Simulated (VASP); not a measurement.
# As (grey arsenic) with PBEsol: from relaxation to properties

Aim: relax As (grey arsenic), then compute properties on the relaxed cell. The steps: full relaxation (PBEsol), second relaxation, single point with fields (PBEsol), bands along the symmetry lines (PBEsol), total and projected DOS (PBEsol) and independent-particle dielectric function (PBEsol). The start is a cell from a database of measured crystal structures.

Method: PBEsol; plane waves and PAW (As), in VASP 6.6.1.

The database entry behind the starting cell differs from later determinations by our own check (old inner coordinate), so it need not match the best structure at ambient conditions.

### 1. The structure

Before any relaxation, the start is as follows. It takes space group R-3m (No. 166, trigonal). The conventional cell has a = 3.762 Å, b = 3.762 Å, c = 10.542 Å, α = 90.00°, β = 90.00°, γ = 120.00°. Nearest to As lie 3 As at 2.51 Å.

As a file:

```xyz
2
Lattice="1.8808 1.0859 3.5141 -1.8808 1.0859 3.5141 0.0000 -2.1718 3.5141" Properties=species:S:1:pos:R:3 pbc="T T T"
As    0.0000    0.0000    8.1597
As    0.0000    0.0000    2.3825
```

### 2. Full relaxation (PBEsol)

Properties are meant for the cell that this level of theory prefers, so cell and atoms are relaxed first (ISIF = 3) until forces and stress are small; EDIFFG sets the threshold. PBEsol restores the gradient expansion of exchange and is tuned for the cells of solids.

The input, INCAR:

```
SYSTEM = As
PREC = Accurate
ENCUT = 400
EDIFF = 1E-06
NELM = 100
ISMEAR = 0
SIGMA = 0.05
LREAL = .FALSE.
ALGO = Normal
GGA = PS
NBANDS = 11
LORBIT = 11
LWAVE = .FALSE.
LCHARG = .FALSE.
KPAR = 2
IBRION = 2
NSW = 60
ISIF = 3
EDIFFG = -0.01
```

The input, POSCAR:

```
As
1.0
    1.8807968987      1.0858785957      3.5140619945
   -1.8807968987      1.0858785957      3.5140619945
    0.0000000000     -2.1717571915      3.5140619945
As
2
Direct
    0.7740000000      0.7740000000      0.7740000000
    0.2260000000      0.2260000000      0.2260000000
```

The input, KPOINTS:

```
Automatic mesh
0
Gamma
6 6 6
0 0 0
```

The projector-augmented-wave data sets are As (PBE family, release 64).

Launch:

```
$ mpirun -np 2 vasp_std
```

The program printed:

```text
[banner, memory and clock lines left out]
running    2 mpi-ranks, on    1 nodes
 distrk:  each k-point on    1 cores,    2 groups
 distr:  one band on    1 cores,    1 groups

 POSCAR found type information on POSCAR As
 POSCAR found :  1 types and       2 ions
|                                                                             |
|               ----> ADVICE to this user running VASP <----                  |
|                                                                             |
|     You enforced a specific xc type in the INCAR file but a different       |
|     [... a line on the potential file left out ...]
|     I HOPE YOU KNOW WHAT YOU ARE DOING!                                     |
|                                                                             |

 LDA part: xc-table for (Slater+PW92), standard interpolation
 POSCAR, INCAR and KPOINTS ok, starting setup
 FFT: planning ... GRIDC
 FFT: planning ... GRID_SOFT
 FFT: planning ... GRID
 WAVECAR not read
 entering main loop
       N       E                     dE             d eps       ncg     rms          rms(c)
DAV:   1     0.218843537020E+02    0.21884E+02   -0.37007E+03   720   0.613E+02
DAV:   2    -0.908979372961E+01   -0.30974E+02   -0.29694E+02   961   0.103E+02
DAV:   3    -0.102663953329E+02   -0.11766E+01   -0.11750E+01   887   0.213E+01
DAV:   4    -0.102712377549E+02   -0.48424E-02   -0.48423E-02   784   0.159E+00
DAV:   5    -0.102712509851E+02   -0.13230E-04   -0.13231E-04   837   0.851E-02    0.344E+00
DAV:   6    -0.102479096682E+02    0.23341E-01   -0.64106E-03   773   0.464E-01    0.205E+00
DAV:   7    -0.102356048990E+02    0.12305E-01   -0.12961E-02   767   0.683E-01    0.656E-02
DAV:   8    -0.102356277959E+02   -0.22897E-04   -0.28202E-04   779   0.110E-01    0.220E-02
DAV:   9    -0.102356403706E+02   -0.12575E-04   -0.27541E-05   821   0.329E-02    0.985E-03
DAV:  10    -0.102356397175E+02    0.65313E-06   -0.21562E-06   586   0.834E-03
   1 F= -.10235640E+02 E0= -.10235248E+02  d E =-.102356E+02
 curvature:   0.00 expect dE= 0.000E+00 dE for cont linesearch  0.000E+00
 trial: gam= 0.00000 g(F)=  0.111E-01 g(S)=  0.431E-02 ort = 0.000E+00 (trialstep = 0.100E+01)
 search vector abs. value=  0.154E-01
 bond charge predicted
       N       E                     dE             d eps       ncg     rms          rms(c)
DAV:   1    -0.102417402117E+02   -0.60998E-02   -0.38993E-01   719   0.344E+00    0.202E-01
DAV:   2    -0.102427858349E+02   -0.10456E-02   -0.17671E-02   785   0.814E-01    0.182E-01
DAV:   3    -0.102423401614E+02    0.44567E-03   -0.49465E-04   785   0.119E-01    0.594E-02
DAV:   4    -0.102422746102E+02    0.65551E-04   -0.13057E-04   776   0.591E-02    0.138E-02
DAV:   5    -0.102422739380E+02    0.67219E-06   -0.30270E-06   777   0.113E-02
   2 F= -.10242274E+02 E0= -.10241882E+02  d E =-.663422E-02
[... from here on, the cycles between the ionic steps are left out ...]
   3 F= -.10242367E+02 E0= -.10241975E+02  d E =-.672679E-02
   4 F= -.10248189E+02 E0= -.10247797E+02  d E =-.582262E-02
   5 F= -.10250605E+02 E0= -.10250213E+02  d E =-.823873E-02
   6 F= -.10250614E+02 E0= -.10250222E+02  d E =-.824704E-02
   7 F= -.10251327E+02 E0= -.10250935E+02  d E =-.713414E-03
   8 F= -.10251335E+02 E0= -.10250943E+02  d E =-.720982E-03
   9 F= -.10251348E+02 E0= -.10250956E+02  d E =-.135519E-04
 trial-energy change:   -0.000014  1 .order   -0.000012   -0.000080    0.000055
 step:   0.7274(harm=  0.7274)  dis= 0.00079  next Energy=   -10.251358 (dE=-0.236E-04)
 bond charge predicted
       N       E                     dE             d eps       ncg     rms          rms(c)
DAV:   1    -0.102513628349E+02   -0.14758E-04   -0.32821E-04   734   0.103E-01    0.957E-03
DAV:   2    -0.102513607571E+02    0.20778E-05   -0.15576E-05   794   0.239E-02    0.707E-03
DAV:   3    -0.102513590279E+02    0.17292E-05   -0.27194E-06   719   0.830E-03    0.859E-04
DAV:   4    -0.102513589562E+02    0.71726E-07   -0.63581E-08   361   0.169E-03
  10 F= -.10251359E+02 E0= -.10250967E+02  d E =-.244228E-04
 curvature:  -0.37 expect dE=-0.349E-05 dE for cont linesearch -0.218E-08
 trial: gam= 0.15733 g(F)=  0.212E-05 g(S)=  0.733E-05 ort =-0.623E-06 (trialstep = 0.113E+01)
 search vector abs. value=  0.109E-04
 reached required accuracy - stopping structural energy minimisation
```

Run time: 14 s. Hardware: 2 MPI ranks of Intel Xeon 6975P-C (Granite Rapids), shared host; peak memory 0.27 GiB; 25 s of CPU time.

Lines that name or quote the potential files are left out of all logs, and their timing lines are given in words.

Parts of OUTCAR (step 2):

```text
ion  position               nearest neighbor table
   1  0.774  0.774  0.774-   2 2.51   2 2.51   2 2.51
   2  0.226  0.226  0.226-   1 2.51   1 2.51   1 2.51

  LATTYP: Found a trigonal (rhomboedric) cell.
 ALAT       =     4.1310000000
 COS(alpha) =     0.5854247172

 Subroutine GETGRP returns: Found 12 space group operations
 (whereof 12 operations were pure point group operations)

The static configuration has the point symmetry D_3d.

 Found     32 irreducible k-points:

   k-points           NKPTS =     32   k-points in BZ     NKDIM =     32   number of bands    NBANDS=     11

   dimension x,y,z NGX =    28 NGY =   28 NGZ =   28
   dimension x,y,z NGXF=    56 NGYF=   56 NGZF=   56

   ENCUT  =  400.0 eV  29.40 Ry    5.42 a.u.   6.74  6.74  6.74*2*pi/ulx,y,z

   NELECT =      10.0000    total number of electrons

 k-points in reciprocal lattice and weights: Automatic mesh
   0.00000000  0.00000000  0.00000000       0.005
   0.16666667 -0.00000000 -0.00000000       0.028
   0.33333333 -0.00000000 -0.00000000       0.028
   0.50000000  0.00000000  0.00000000       0.014
   0.16666667  0.16666667 -0.00000000       0.028
   0.33333333  0.16666667  0.00000000       0.056
   0.50000000  0.16666667  0.00000000       0.056
  -0.33333333  0.16666667  0.00000000       0.056
  -0.16666667  0.16666667  0.00000000       0.028
[...]
-0.33333333  0.50000000  0.33333333       0.028
   0.50000000  0.50000000  0.50000000       0.005

 average (electrostatic) potential at core
       1 -49.5914       2 -49.5914

 E-fermi :   5.5743

 k-point     1 :       0.0000    0.0000    0.0000
  band No.  band energies     occupation
      1      -9.5664      2.00000
      2      -0.0741      2.00000
      3       3.1818      2.00000
      4       3.4597      2.00000
      5       3.4597      2.00000
      6       7.5134      0.00000
      7       8.6060      0.00000
      8       8.6060      0.00000
      9      12.0356      0.00000
     10      12.0356      0.00000
    ...

 k-point     2 :       0.1667   -0.0000   -0.0000
  band No.  band energies     occupation
      1      -9.1936      2.00000
      2      -1.4063      2.00000
      3       3.1101      2.00000
      4       3.2822      2.00000
      5       3.8249      2.00000
      6       7.4728      0.00000
      7       7.9590      0.00000
      8       8.0568      0.00000
      9      11.1061      0.00000
     10      11.8705      0.00000
    ...

 k-point     3 :       0.3333   -0.0000   -0.0000
  band No.  band energies     occupation
      1      -8.1027      2.00000
      2      -3.8342      2.00000
      3       3.0068      2.00000
      4       3.0172      2.00000
      5       4.4741      2.00000
      6       6.2555      0.00000
      7       6.5980      0.00000
      8       6.9882      0.00000
      9      12.4575      0.00000
     10      13.4047      0.00000
    ...

  Total        0.0094221      0.0094221      0.0112438      0.0000000     -0.0000000      0.0000000
  in kB        0.3584602      0.3584602      0.4277696      0.0000000     -0.0000000      0.0000000
  external PRESSURE =       0.3815633 kB  Pullay stress =       0.0000000 kB

  energy-cutoff  :      400.00
  volume of cell :       42.11
      direct lattice vectors                 reciprocal lattice vectors
     1.894533018  1.093809148  3.387039665     0.263917280  0.152372712  0.098414358
    -1.894533018  1.093809148  3.387039665    -0.263917280  0.152372712  0.098414358
    -0.000000000 -2.187618295  3.387039665     0.000000000 -0.304745425  0.098414358

 POSITION                                       TOTAL-FORCE (eV/Angst)
 -----------------------------------------------------------------------------------
     -0.00000     -0.00000      7.83170        -0.000000     -0.000000      0.004688
     -0.00000     -0.00000      2.32942         0.000000      0.000000     -0.004688
 -----------------------------------------------------------------------------------
    total drift:                               -0.000000     -0.000000     -0.000000

  FREE ENERGIE OF THE ION-ELECTRON SYSTEM (eV)
  ---------------------------------------------------
  free  energy   TOTEN  =       -10.2513589562 eV

  energy  without entropy=      -10.2505753595  energy(sigma->0) =      -10.25096716

 reached required accuracy - stopping structural energy minimisation

 total charge
# of ion       s       p       d       tot
------------------------------------------
    1        1.305   1.345   0.050   2.700
    2        1.305   1.345   0.050   2.700
--------------------------------------------------
tot          2.610   2.690   0.101   5.401

[... 3 further parts left out ...]
```

CONTCAR:

```
As
   1.00000000000000
     1.8945330176124786    1.0938091476522336    3.3870396652928023
    -1.8945330176124786    1.0938091476522336    3.3870396652928023
    -0.0000000000000000   -2.1876182954015473    3.3870396652916708
  As
     2
Direct
     0.7707513569676974    0.7707513569676974    0.7707513569676977
     0.2292486430323027    0.2292486430323027    0.2292486430323023
```

The k-mesh is coarse for a metal. The PAW data sets were made with PBE, which is usual practice but a small mismatch for other functionals. The run keeps the 12 symmetry operations of its start, so it cannot find a distortion of lower symmetry.

Step by step:

```csv
step,energy less that of the first step (eV),largest force (eV/Å),pressure (GPa),volume (Å³)
1,0.0000,0.3389,0.56,43.06
2,-0.0066,0.0025,-1.26,43.53
3,-0.0067,0.0371,-1.06,43.48
4,-0.0125,0.0001,-0.51,42.82
5,-0.0150,0.0382,0.17,42.12
6,-0.0150,0.0406,0.22,42.08
7,-0.0157,0.0242,-0.03,42.14
8,-0.0157,0.0224,-0.06,42.14
9,-0.0157,0.0076,0.10,42.09
10,-0.0157,0.0047,0.04,42.11
```

```
conventional cell, symmetrised  before   after  change
                         a (Å)   3.762   3.789  +0.7 %
                         b (Å)   3.762   3.789  +0.7 %
                         c (Å)  10.542  10.161  -3.6 %
              volume (Å³/atom)   21.53   21.06  -2.2 %
```

The atoms that moved most (Å, as changes of fractional coordinates times the final cell):

```
atom     dx     dy      dz  length
 As1  0.000  0.000  -0.033   0.033
 As2  0.000  0.000   0.033   0.033
```

Final coordinates:

```
As
1.0
     1.89453    1.09381    3.38704
    -1.89453    1.09381    3.38704
     0.00000   -2.18762    3.38704
As
2
Direct
  0.77075 0.77075 0.77075
  0.22925 0.22925 0.22925
```

Numbers from this step:

| Property | Result |
| --- | --- |
| electrons | 10 |
| bands | 11 |
| irreducible k-points | 32 |
| symmetry operations | 12 |
| free energy (TOTEN) | -10.25 eV |
| energy at zero smearing | -10.25 eV |
| Fermi energy | 5.574 eV |
| pressure | 0.03816 GPa |
| metallic | yes |
| SCF cycles over all ionic steps | 52 |

It ends with a largest force of 0.005 eV/Å and a pressure of 0.04 GPa. The volume lies -2.2 % from that of the database's start, which holds the thermal and zero-point expansion of its experiment.

### 3. Second relaxation

A relaxation keeps the plane waves of the cell it began with, so it is repeated from the new cell, on a basis made for it.

INCAR is that of step 2.

The input, POSCAR:

```
As
1.0
    1.8945330176      1.0938091477      3.3870396653
   -1.8945330176      1.0938091477      3.3870396653
    0.0000000000     -2.1876182954      3.3870396653
As
2
Direct
    0.7707513570      0.7707513570      0.7707513570
    0.2292486430      0.2292486430      0.2292486430
```

KPOINTS is that of step 2.

Launch:

```
$ mpirun -np 2 vasp_std
```

The program printed:

```text
[banner, memory and clock lines left out]
running    2 mpi-ranks, on    1 nodes
 distrk:  each k-point on    1 cores,    2 groups
 distr:  one band on    1 cores,    1 groups

 POSCAR found type information on POSCAR As
 POSCAR found :  1 types and       2 ions
 [... a notice as in an earlier step ...]

 LDA part: xc-table for (Slater+PW92), standard interpolation
 POSCAR, INCAR and KPOINTS ok, starting setup
 FFT: planning ... GRIDC
 FFT: planning ... GRID_SOFT
 FFT: planning ... GRID
 WAVECAR not read
 entering main loop
       N       E                     dE             d eps       ncg     rms          rms(c)
DAV:   1     0.244831050478E+02    0.24483E+02   -0.37188E+03   704   0.614E+02
DAV:   2    -0.897887020027E+01   -0.33462E+02   -0.31847E+02   959   0.109E+02
DAV:   3    -0.102745699441E+02   -0.12957E+01   -0.12928E+01   851   0.221E+01
DAV:   4    -0.102801653943E+02   -0.55955E-02   -0.55951E-02   798   0.170E+00
DAV:   5    -0.102801790931E+02   -0.13699E-04   -0.13699E-04   872   0.872E-02    0.336E+00
DAV:   6    -0.102614494529E+02    0.18730E-01   -0.42827E-03   782   0.402E-01    0.199E+00
DAV:   7    -0.102511495303E+02    0.10300E-01   -0.93079E-03   776   0.608E-01    0.652E-02
DAV:   8    -0.102511887792E+02   -0.39249E-04   -0.15138E-04   794   0.835E-02    0.188E-02
DAV:   9    -0.102511977647E+02   -0.89855E-05   -0.13518E-05   800   0.245E-02    0.616E-03
DAV:  10    -0.102511972963E+02    0.46839E-06   -0.14904E-06   532   0.676E-03
   1 F= -.10251197E+02 E0= -.10250805E+02  d E =-.102512E+02
 curvature:   0.00 expect dE= 0.000E+00 dE for cont linesearch  0.000E+00
 trial: gam= 0.00000 g(F)=  0.199E-05 g(S)=  0.918E-05 ort = 0.000E+00 (trialstep = 0.100E+01)
 search vector abs. value=  0.112E-04
 reached required accuracy - stopping structural energy minimisation
```

Wall time 3.8 s (2 MPI ranks); peak memory 0.28 GiB.

From OUTCAR (step 3):

```text
  LATTYP: Found a trigonal (rhomboedric) cell.
 ALAT       =     4.0320852546
 COS(alpha) =     0.5584550317

The static configuration has the point symmetry D_3d.

 Found     32 irreducible k-points:

   ENCUT  =  400.0 eV  29.40 Ry    5.42 a.u.   6.58  6.58  6.58*2*pi/ulx,y,z

   NELECT =      10.0000    total number of electrons

 E-fermi :   5.5741

 k-point     1 :       0.0000    0.0000    0.0000
  band No.  band energies     occupation
      1      -9.5666      2.00000
      2      -0.0743      2.00000
      3       3.1816      2.00000
      4       3.4595      2.00000
      5       3.4595      2.00000
      6       7.5132      0.00000
      7       8.6059      0.00000
      8       8.6059      0.00000
      9      12.0355      0.00000
     10      12.0355      0.00000
    ...

 k-point     2 :       0.1667    0.0000   -0.0000
  band No.  band energies     occupation
      1      -9.1937      2.00000
      2      -1.4064      2.00000
      3       3.1099      2.00000
      4       3.2820      2.00000
      5       3.8248      2.00000
      6       7.4727      0.00000
      7       7.9589      0.00000
      8       8.0567      0.00000
      9      11.1059      0.00000
     10      11.8704      0.00000
    ...

  Total        0.0107218      0.0107218      0.0122687      0.0000000     -0.0000000      0.0000000
  in kB        0.4079074      0.4079074      0.4667598      0.0000000     -0.0000000      0.0000000
  external PRESSURE =       0.4275248 kB  Pullay stress =       0.0000000 kB

  energy-cutoff  :      400.00
  volume of cell :       42.11
      direct lattice vectors                 reciprocal lattice vectors
     1.894533018  1.093809148  3.387039665     0.263917280  0.152372712  0.098414358
    -1.894533018  1.093809148  3.387039665    -0.263917280  0.152372712  0.098414358
     0.000000000 -2.187618295  3.387039665     0.000000000 -0.304745425  0.098414358

 POSITION                                       TOTAL-FORCE (eV/Angst)
 -----------------------------------------------------------------------------------
      0.00000      0.00000      7.83170         0.000000     -0.000000      0.004542
      0.00000      0.00000      2.32942         0.000000      0.000000     -0.004542
 -----------------------------------------------------------------------------------
    total drift:                                0.000000     -0.000000     -0.000000

  FREE ENERGIE OF THE ION-ELECTRON SYSTEM (eV)
  ---------------------------------------------------
  free  energy   TOTEN  =       -10.2511972963 eV

  energy  without entropy=      -10.2504136997  energy(sigma->0) =      -10.25080550

 total charge
# of ion       s       p       d       tot
------------------------------------------
    1        1.305   1.345   0.050   2.701
    2        1.305   1.345   0.050   2.701
--------------------------------------------------
tot          2.610   2.690   0.101   5.401

[... 4 parts as in an earlier step ...]

[... 7 further parts left out ...]
```

CONTCAR:

```
As
   1.00000000000000
     1.8945330175999999    1.0938091477000000    3.3870396653000001
    -1.8945330175999999    1.0938091477000000    3.3870396653000001
     0.0000000000000000   -2.1876182954000001    3.3870396653000001
  As
     2
Direct
     0.7707513570000017    0.7707513570000017    0.7707513570000017
     0.2292486429999983    0.2292486429999983    0.2292486429999983
```

Little changed from the start: no atom moved by 0.005 Å and no cell edge by 0.1 %.

This step gave:

```
pressure                        : 0.04275 GPa
SCF cycles over all ionic steps : 10
```

It ends with a largest force of 0.005 eV/Å and a pressure of 0.04 GPa. The volume moved by under 0.01 %: the run met its threshold at the first step.

(Continued in part 2 of 3.)

[Lines on the potential files, build, host, timing and source positions are cut from VASP's logs without a mark.]

[Logs are printed without paths, hosts, clocks, repeated set-up lines and the standing remarks that a program may print on its own settings, such as how far it seeks lower states.]

[Hosts, paths, dates, database ids (printed as entryN), source tags and the programs' standing remarks are cut or masked in the printed files.]

[A measured line is paired with the nearest computed mode of its activity, which favours agreement.]

[In band tables of VASP the shares of atoms and orbitals are scaled to a sum of 1 inside the atoms' spheres.]
